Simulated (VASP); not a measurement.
# YZnC with revPBE: from relaxation to properties, part 2 of 4

What structure does YZnC take at this level, and what are its properties? The cell is invented: it takes the structure of a Materials Project entry for YCoC (space group 123 there), with some of its atoms replaced by other elements, volume scaled by an estimate. It may not be a known or stable phase. Left out of this account: at least 1 further run (elastic: elastic constants of a metal on too coarse a mesh). The atoms of the start are displaced at random from the sites of a P4/mmm cell.

VASP 6.6.1, plane waves and PAW; the level of theory is named at each step.

Still holding for the runs below: This run has no spin polarisation. Its electron count is odd, so without a moment it is a metal by construction. The k-mesh is coarse for a metal.

So far. Step 2 (Relaxing cell and atoms (revPBE)): It ends with a largest force of 0.003 eV/Å and a pressure of -0.03 GPa.

## Step 3: Second relaxation

Level of this step: revPBE; plane waves and PAW (Y_sv, Zn, C); invented cell (VASP).

The basis stayed that of the start cell while the cell moved. A rerun from the cell reached resets it; the error of the finite cutoff stays.

Input file INCAR:

```
SYSTEM = YZnC
PREC = Accurate
ENCUT = 520
EDIFF = 1E-06
NELM = 100
ISMEAR = -1
SIGMA = 0.05
LREAL = .FALSE.
ALGO = Normal
GGA = RE
NBANDS = 19
LORBIT = 11
LWAVE = .FALSE.
LCHARG = .FALSE.
IBRION = 2
NSW = 60
ISIF = 3
EDIFFG = -0.01
```

Input file POSCAR:

```
YZnC
1.0
    3.5981806900      0.0000000000      0.0000000000
    0.0000000000      3.5981806900      0.0000000000
    0.0000000000      0.0000000000      3.9575466600
Y Zn C
1 1 1
Direct
    0.5000000000      0.5000000000      0.0000000000
    0.0000000000      0.0000000000      0.5000000000
    0.0000000000      0.0000000000      0.0000000000
```

Input file KPOINTS:

```
Automatic mesh
0
Gamma
5 5 5
0 0 0
```

The projector-augmented-wave data sets are Y_sv, Zn and C (PBE family, release 64).

The cell reached was symmetrised within 0.01 Å before this step, which raises the operations from 1 to 16, which the run then keeps.

The run is started by

```console
$ mpirun -np 1 vasp_std
```

Output:

```text
[banner, memory and clock lines left out]
running    1 mpi-ranks, on    1 nodes
 distrk:  each k-point on    1 cores,    1 groups
 distr:  one band on    1 cores,    1 groups

 POSCAR found type information on POSCAR Y ZnC
 POSCAR found :  3 types and       3 ions
 [... a notice as in an earlier step ...]

 LDA part: xc-table for (Slater+PW92), standard interpolation
 POSCAR, INCAR and KPOINTS ok, starting setup
 FFT: planning ... GRIDC
 FFT: planning ... GRID_SOFT
 FFT: planning ... GRID
 WAVECAR not read
 entering main loop
       N       E                     dE             d eps       ncg     rms          rms(c)
DAV:   1     0.149577987220E+03    0.14958E+03   -0.13696E+04   684   0.164E+03
DAV:   2    -0.567728051719E+01   -0.15526E+03   -0.14894E+03   720   0.350E+02
DAV:   3    -0.194810049508E+02   -0.13804E+02   -0.13628E+02   997   0.882E+01
DAV:   4    -0.200135096383E+02   -0.53250E+00   -0.52960E+00   985   0.134E+01
DAV:   5    -0.200224795449E+02   -0.89699E-02   -0.89677E-02   922   0.155E+00    0.290E+01
DAV:   6    -0.160164966303E+02    0.40060E+01   -0.21934E+01  1019   0.645E+01    0.264E+01
DAV:   7    -0.160399912020E+02   -0.23495E-01   -0.21639E+00   842   0.123E+01    0.178E+01
DAV:   8    -0.160739304976E+02   -0.33939E-01   -0.91687E-01   763   0.450E+00    0.380E+00
DAV:   9    -0.160067479644E+02    0.67183E-01   -0.34618E-01   904   0.268E+00    0.633E-01
DAV:  10    -0.160072742765E+02   -0.52631E-03   -0.14935E-02   769   0.851E-01    0.295E-01
DAV:  11    -0.160072981054E+02   -0.23829E-04   -0.26128E-03   962   0.449E-01    0.796E-02
DAV:  12    -0.160072262589E+02    0.71846E-04   -0.77565E-04   986   0.188E-01    0.422E-02
DAV:  13    -0.160072148651E+02    0.11394E-04   -0.78154E-05   977   0.641E-02    0.177E-02
DAV:  14    -0.160072169010E+02   -0.20358E-05   -0.58588E-06   808   0.223E-02    0.275E-03
DAV:  15    -0.160072169482E+02   -0.47210E-07   -0.24313E-07   426   0.564E-03
   1 F= -.16007217E+02 E0= -.15998691E+02  d E =-.160072E+02
 curvature:   0.00 expect dE= 0.000E+00 dE for cont linesearch  0.000E+00
 trial: gam= 0.00000 g(F)=  0.000E+00 g(S)=  0.102E-05 ort = 0.000E+00 (trialstep = 0.100E+01)
 search vector abs. value=  0.102E-05
 reached required accuracy - stopping structural energy minimisation
```

Elapsed: 31 s, on 1 MPI rank of AMD EPYC 7R43, shared host; peak memory 0.15 GiB.

From OUTCAR (step 3):

```text
  LATTYP: Found a simple tetragonal cell.
 ALAT       =     3.5981806900
 C/A-ratio  =     1.0998743534

 Subroutine GETGRP returns: Found 16 space group operations
 (whereof 16 operations were pure point group operations)

The static configuration has the point symmetry D_4h.

 Found     18 irreducible k-points:

   k-points           NKPTS =     18   k-points in BZ     NKDIM =     18   number of bands    NBANDS=     19

   dimension x,y,z NGX =    28 NGY =   28 NGZ =   30
   dimension x,y,z NGXF=    56 NGYF=   56 NGZF=   60

   ENCUT  =  520.0 eV  38.22 Ry    6.18 a.u.   6.69  6.69  7.36*2*pi/ulx,y,z

   NELECT =      27.0000    total number of electrons

 E-fermi :   3.4847

 k-point     1 :       0.0000    0.0000    0.0000
  band No.  band energies     occupation
    ...
     10      -3.5932      2.00000
     11       0.9508      2.00000
     12       1.3282      2.00000
     13       3.2138      1.99116
     14       3.2138      1.99116
     15       4.0944      0.00001
     16       7.8880      0.00000
     17       7.8880      0.00000
     18       8.0014      0.00000
     19       8.8993      0.00000

 k-point     2 :       0.2000    0.0000    0.0000
  band No.  band energies     occupation
    ...
     10      -3.4913      2.00000
     11       0.8397      2.00000
     12       1.1386      2.00000
     13       2.0023      2.00000
     14       2.3968      2.00000
     15       5.5425      0.00000
     16       7.5256      0.00000
     17       7.8933      0.00000
     18       7.9750      0.00000
     19       9.4802      0.00000

  Total        0.0005868      0.0005868     -0.0079340      0.0000000      0.0000000      0.0000000
  in kB        0.0183497      0.0183497     -0.2480908      0.0000000      0.0000000      0.0000000
  external PRESSURE =      -0.0704638 kB  Pullay stress =       0.0000000 kB

  energy-cutoff  :      520.00
  volume of cell :       51.24
      direct lattice vectors                 reciprocal lattice vectors
     3.598180690  0.000000000  0.000000000     0.277918228  0.000000000  0.000000000
     0.000000000  3.598180690  0.000000000     0.000000000  0.277918228  0.000000000
     0.000000000  0.000000000  3.957546660     0.000000000  0.000000000  0.252681797

 POSITION                                       TOTAL-FORCE (eV/Angst)
 -----------------------------------------------------------------------------------
      1.79909      1.79909      0.00000         0.000000      0.000000      0.000000
      0.00000      0.00000      1.97877         0.000000      0.000000      0.000000
      0.00000      0.00000      0.00000         0.000000      0.000000      0.000000
 -----------------------------------------------------------------------------------
    total drift:                                0.000000      0.000000      0.000000

  FREE ENERGIE OF THE ION-ELECTRON SYSTEM (eV)
  ---------------------------------------------------
  free  energy   TOTEN  =       -16.0072169482 eV

  energy  without entropy=      -15.9901656613  energy(sigma->0) =      -15.99869130

 total charge
# of ion       s       p       d       f       tot
--------------------------------------------------
    1        2.182   6.423   0.988   0.049   9.642
    2        0.601   0.568   9.718   0.000  10.887
    3        0.867   1.445   0.000   0.000   2.312
--------------------------------------------------
tot          3.650   8.436  10.706   0.049  22.841

[... 1 part as in an earlier step ...]

[... 7 further parts left out ...]
```

The run keeps the 16 symmetry operations of its start, so it cannot find a distortion of lower symmetry.

Little changed from the start: no atom moved by 0.005 Å and no cell edge by 0.1 %.

Numbers from this step:

```yaml
irreducible_k_points: 18
symmetry_operations: 16
pressure: -0.007046 GPa
scf_cycles_over_all_ionic_steps: 15
```

It ends with forces that vanish by symmetry and a pressure of -0.01 GPa. The volume moved by under 0.01 %: the run met its threshold at the first step.

## Step 4: Density, ELF and potential (revPBE)

A single point on the relaxed cell gives a clean self-consistent state, with density, ELF and potential written out.

INCAR: that of step 3 with these lines changed.

```diff
@@ -13,6 +13,5 @@
 LWAVE = .FALSE.
-LCHARG = .FALSE.
-IBRION = 2
-NSW = 60
-ISIF = 3
-EDIFFG = -0.01
+LCHARG = .TRUE.
+ISIF = 2
+LELF = .TRUE.
+LVHAR = .TRUE.
```

POSCAR is that of step 3.

KPOINTS is that of step 3.

The run is started by

```console
$ mpirun -np 1 vasp_std
```

Output:

```text
[... set-up lines as in an earlier step ...]
 entering main loop
       N       E                     dE             d eps       ncg     rms          rms(c)
[... 15 cycles as in an earlier step ...]
   1 F= -.16007217E+02 E0= -.15998691E+02  d E =-.170513E-01
```

Elapsed: 33 s, on 1 MPI rank; peak memory 0.15 GiB.

Parts of OUTCAR (step 4):

```text
The static configuration has the point symmetry D_4h.

 Found     18 irreducible k-points:

   NELECT =      27.0000    total number of electrons

 E-fermi :   3.4847

[... 20 parts as in an earlier step ...]
```

This step gave:

| Quantity | Value |
| --- | --- |
| SCF cycles | 15 |

Valence electrons inside each PAW sphere by angular momentum. Sphere charges, by row:

```csv
atom,s (e),p (e),d (e),f (e),tot (e)
Y1,2.182,6.423,0.988,0.049,9.642
Zn2,0.601,0.568,9.718,0,10.89
C3,0.867,1.445,0,0,2.312
```

Valence density in the ac plane at fractional y = 0.000, with atoms of Zn and C within 0.2 Å of it. It is the smooth field of the valence electrons, not physical close to the nuclei.

Ten steps, logarithmic in the rise over the least value, from '0' (0 e/Å³) to '9' (17 e/Å³), each cell a mean:
```
44431000012344
44321000001234
33211000001223
32210000001123
54310000001234
87521000001357
99731000001479
99731000001479
88621000001368
55310000001235
33210000001123
33211000001223
44321000001234
44421000012344
44431100012344
```
Columns run along a (3.6 Å), rows up along c (4.0 Å). Atoms in or near the plane, at fractional coordinates: Zn at (0.00, 0.50), C at (0.00, 0.00).

Electrostatic potential energy in the ac plane at fractional y = 0.000, with atoms of Zn and C within 0.2 Å of it. With pseudopotentials it is smooth inside the atoms' cores, unlike the true potential.

Ten even steps from '_' (-41 eV) to '@' (3 eV), each cell a mean:
```
::__--%%@@@@@@@@@@@@@@%%::__
..--##@@@@@@@@@@@@@@@@%%**::
**##%%@@@@@@@@@@@@@@@@@@%%##
####%%@@@@@@@@@@@@@@@@@@%%##
****##%%@@@@@@@@@@@@@@%%##**
####**##@@@@@@@@@@@@%%##**##
########%%@@@@@@@@@@%%**####
######**%%@@@@@@@@@@%%**####
####**##%%@@@@@@@@@@%%######
****##%%@@@@@@@@@@@@@@%%##**
####%%@@@@@@@@@@@@@@@@@@%%##
##%%%%@@@@@@@@@@@@@@@@@@%%%%
::==##@@@@@@@@@@@@@@@@@@##==
..__==%%@@@@@@@@@@@@@@%%--__
##..::%%@@@@@@@@@@@@@@##..::
```
Columns run along a (3.6 Å; values clipped at the 3rd and 97th percentile), rows up along c (4.0 Å). Atoms in or near the plane, at fractional coordinates: Zn at (0.00, 0.50), C at (0.00, 0.00).

ELF in the ac plane at fractional y = 0.000, with atoms of Zn and C within 0.2 Å of it. It is the smooth field of the valence electrons, not physical close to the nuclei.

Ten even steps from '_' (0.01) to '@' (0.82), each cell a mean:
```
::++@@@@%%++::..--**@@@@%%==
##%%@@@@##==::..::++%%@@@@##
%%%%%%##**==::..::==**##%%%%
==========--::::::--========
::::::::----::::------::::::
____..::::----------::::..__
______::::--------::::::____
______::::--------::::::____
____..::::----------::::..__
..::::::::--::::----::::::::
====----==--::::::--==----==
######**++--::..::==++**####
##%%@@%%##==::..::++##@@@@%%
--**@@@@%%++::..::**%%@@%%++
__--%%@@%%++::..--**@@@@%%::
```
Columns run along a (3.6 Å), rows up along c (4.0 Å). Atoms in or near the plane, at fractional coordinates: Zn at (0.00, 0.50), C at (0.00, 0.00).

In this run the pressure is -0.01 GPa, small enough to go on; single stress components reach 0.02 GPa.

## Step 5: Band structure (revPBE)

The mesh alone shows little of the dispersion and can miss band extrema, so KPOINTS_OPT adds a path through the symmetry points after the self-consistent cycle.

Input file INCAR:

```
SYSTEM = YZnC
PREC = Accurate
ENCUT = 520
EDIFF = 1E-06
NELM = 100
ISMEAR = -1
SIGMA = 0.05
LREAL = .FALSE.
ALGO = Normal
GGA = RE
NBANDS = 26
LORBIT = 11
LWAVE = .FALSE.
LCHARG = .FALSE.
```

POSCAR is that of step 4.

KPOINTS is that of step 4.

Input file KPOINTS_OPT:

```
Line mode
16
Line-mode
Reciprocal
  0.00000000   0.00000000   0.00000000 GAMMA
  0.00000000   0.50000000   0.00000000 X

  0.00000000   0.50000000   0.00000000 X
  0.50000000   0.50000000   0.00000000 M

  0.50000000   0.50000000   0.00000000 M
  0.00000000   0.00000000   0.00000000 GAMMA

  0.00000000   0.00000000   0.00000000 GAMMA
  0.00000000   0.00000000   0.50000000 Z

  0.00000000   0.00000000   0.50000000 Z
  0.00000000   0.50000000   0.50000000 R

  0.00000000   0.50000000   0.50000000 R
  0.50000000   0.50000000   0.50000000 A

  0.50000000   0.50000000   0.50000000 A
  0.00000000   0.00000000   0.50000000 Z

  0.00000000   0.50000000   0.00000000 X
  0.00000000   0.50000000   0.50000000 R

  0.50000000   0.50000000   0.00000000 M
  0.50000000   0.50000000   0.50000000 A
```

The run is started by

```console
$ mpirun -np 1 vasp_std
```

Output:

```text
[... set-up lines as in an earlier step ...]
 entering main loop
       N       E                     dE             d eps       ncg     rms          rms(c)
DAV:   1     0.153614845599E+03    0.15361E+03   -0.12581E+04   936   0.120E+03
DAV:   2    -0.526935763122E+01   -0.15888E+03   -0.14856E+03   960   0.292E+02
DAV:   3    -0.195130600195E+02   -0.14244E+02   -0.13882E+02  1350   0.741E+01
DAV:   4    -0.200080647355E+02   -0.49500E+00   -0.49145E+00  1082   0.113E+01
DAV:   5    -0.200221210594E+02   -0.14056E-01   -0.14025E-01  1132   0.170E+00    0.290E+01
DAV:   6    -0.160963773399E+02    0.39257E+01   -0.11360E+01  1248   0.471E+01    0.251E+01
DAV:   7    -0.160387646257E+02    0.57613E-01   -0.15856E+00  1144   0.918E+00    0.181E+01
DAV:   8    -0.160370316730E+02    0.17330E-02   -0.43678E-01  1050   0.367E+00    0.730E+00
DAV:   9    -0.160076004345E+02    0.29431E-01   -0.63279E-02  1008   0.137E+00    0.557E-01
DAV:  10    -0.160071788696E+02    0.42156E-03   -0.42456E-03  1124   0.394E-01    0.233E-01
DAV:  11    -0.160072267006E+02   -0.47831E-04   -0.59290E-04  1138   0.218E-01    0.423E-02
DAV:  12    -0.160072141665E+02    0.12534E-04   -0.38660E-05  1070   0.541E-02    0.129E-02
DAV:  13    -0.160072165812E+02   -0.24147E-05   -0.91276E-06  1148   0.195E-02    0.139E-02
DAV:  14    -0.160072168377E+02   -0.25647E-06   -0.13201E-06   704   0.843E-03
   1 F= -.16007217E+02 E0= -.15998690E+02  d E =-.170537E-01
 Start KPOINTS_OPT (optional k-point list driver)
k-point batch [1-18\144]
       N       E                     dE             ncg
DAV:   1    -0.112179534868E+04   -0.84645E+04      936
DAV:   2    -0.389394522284E+04   -0.27721E+04      980
DAV:   3    -0.413247533358E+04   -0.23853E+03     1300
DAV:   4    -0.414365341573E+04   -0.11178E+02     1156
DAV:   5    -0.414381540190E+04   -0.16199E+00     1132
DAV:   6    -0.414381774113E+04   -0.23392E-02     1060
DAV:   7    -0.414381778838E+04   -0.47246E-04     1120
DAV:   8    -0.414381778948E+04   -0.10989E-05      878
DAV:   9    -0.414381778952E+04   -0.40538E-07      680
[...]
k-point batch [127-144\144]
       N       E                     dE             ncg
DAV:   1    -0.113823298919E+04   -0.19803E+05      936
DAV:   2    -0.388990201736E+04   -0.27517E+04     1058
DAV:   3    -0.411777626589E+04   -0.22787E+03     1428
DAV:   4    -0.412251897718E+04   -0.47427E+01     1148
DAV:   5    -0.412261936691E+04   -0.10039E+00     1074
DAV:   6    -0.412262149744E+04   -0.21305E-02     1114
DAV:   7    -0.412262155632E+04   -0.58883E-04     1146
DAV:   8    -0.412262155791E+04   -0.15929E-05      952
DAV:   9    -0.412262155797E+04   -0.61234E-07      864
```

Wall time 2.7 min (1 MPI rank); peak memory 0.16 GiB.

Parts of OUTCAR (step 5):

```text
   k-points           NKPTS =     18   k-points in BZ     NKDIM =     18   number of bands    NBANDS=     26

   NELECT =      27.0000    total number of electrons

 E-fermi :   3.4848

 k-point     1 :       0.0000    0.0000    0.0000
  band No.  band energies     occupation
    ...
     10      -3.5933      2.00000
     11       0.9511      2.00000
     12       1.3283      2.00000
     13       3.2141      1.99113
     14       3.2141      1.99113
     15       4.0943      0.00001
     16       7.8878      0.00000
     17       7.8878      0.00000
     18       8.0013      0.00000
     19       8.8993      0.00000
    ...

  Total        0.0085064      0.0085064      0.0015033      0.0000000     -0.0000000      0.0000000
  in kB        0.2659883      0.2659883      0.0470083      0.0000000     -0.0000000      0.0000000
  external PRESSURE =       0.1929950 kB  Pullay stress =       0.0000000 kB

  FREE ENERGIE OF THE ION-ELECTRON SYSTEM (eV)
  ---------------------------------------------------
  free  energy   TOTEN  =       -16.0072168377 eV

  energy  without entropy=      -15.9901631770  energy(sigma->0) =      -15.99869001

[... 9 parts as in an earlier step ...]

[... 8 further parts left out ...]
```

Numbers from this step:

```
SCF cycles : 14
bands      : 26
pressure   : 0.01930 GPa
```

Electronic bands along the path, in eV, zero at the Fermi level; # counts the bands kept in this run:

```csv
point,#6,#7,#8,#9,#10,#11,#12,#13
Γ,-2.53,-2.16,-0.27,-0.27,0.61,4.40,4.40,4.52
0.53 of the way,-2.91,-2.71,-1.46,-1.38,2.60,3.37,4.45,4.54
X,-4.37,-2.86,-2.12,-0.43,1.01,4.65,4.67,5.29
0.47 of the way,-3.51,-2.51,-2.16,0.11,1.78,3.52,3.75,5.57
M,-2.14,-2.14,-1.98,0.80,2.66,2.66,3.41,3.97
0.53 of the way,-3.05,-2.60,-1.71,-0.95,3.49,3.53,3.79,4.71
Γ,-2.53,-2.16,-0.27,-0.27,0.61,4.40,4.40,4.52
0.53 of the way,-5.12,0.15,0.15,0.77,1.00,3.06,3.06,4.55
Z,-5.82,0.66,0.66,0.91,2.15,2.15,3.92,4.55
0.47 of the way,-5.61,-1.26,-0.47,0.77,2.67,2.69,4.10,4.85
R,-5.24,-2.62,-1.32,-0.49,3.66,4.04,5.02,5.69
0.47 of the way,-4.76,-1.78,-0.93,-0.86,1.34,3.97,5.23,5.94
A,-3.58,-1.29,-1.29,-0.45,-0.45,4.59,5.29,6.53
0.47 of the way,-5.13,-1.76,-0.54,-0.11,1.53,3.97,4.61,5.07
Z,-5.82,0.66,0.66,0.91,2.15,2.15,3.92,4.55
jump to X,-4.37,-2.86,-2.12,-0.43,1.01,4.65,4.67,5.29
0.47 of the way,-4.37,-3.71,-1.78,-0.25,3.30,4.15,4.77,5.33
R,-5.24,-2.62,-1.32,-0.49,3.66,4.04,5.02,5.69
jump to M,-2.14,-2.14,-1.98,0.80,2.66,2.66,3.41,3.97
0.53 of the way,-3.10,-1.80,-1.80,0.64,0.64,2.08,6.08,6.50
A,-3.58,-1.29,-1.29,-0.45,-0.45,4.59,5.29,6.53
```

Of the projections kept (Y, Zn, C), the largest for each band there, as a share of the weight inside these atoms' spheres; weight between the spheres isn't counted:

```csv
point,#6,#7,#8,#9,#10,#11,#12,#13
Γ,C 0.51,Zn 0.41,C 0.61,C 0.61,Y 0.95,Y 0.97,Y 0.97,Y 0.99
X,Y 0.48,C 0.46,Y 0.47,Y 0.78,Zn 0.64,Y 0.79,Y 1.00,Y 0.88
M,Y 0.47,Y 0.47,C 0.58,Y 0.89,Y 0.93,Y 0.93,Zn 0.80,C 0.52
Γ,C 0.51,Zn 0.41,C 0.61,C 0.61,Y 0.95,Y 0.97,Y 0.97,Y 0.99
Z,Zn 0.74,C 0.65,C 0.65,Y 1.00,Y 0.81,Y 0.81,C 0.45,Y 0.95
R,Zn 0.76,Y 0.45,Y 0.45,Y 0.57,Y 0.95,Y 0.53,Y 0.96,Y 0.89
```

There is no gap at this level.

Of the bands kept, 4 cross the Fermi level on this path.

(Part 2 of 4 ends here.)

[Lines on the potential files, build, host, timing and source positions are cut from VASP's logs without a mark.]

[Logs are printed without paths, hosts, clocks, repeated set-up lines and the standing remarks that a program may print on its own settings, such as how far it seeks lower states.]

[Hosts, paths, dates, database ids (printed as entryN), source tags and the programs' standing remarks are cut or masked in the printed files.]

[A measured line is paired with the nearest computed mode of its activity, which favours agreement.]

[In band tables of VASP the shares of atoms and orbitals are scaled to a sum of 1 inside the atoms' spheres.]
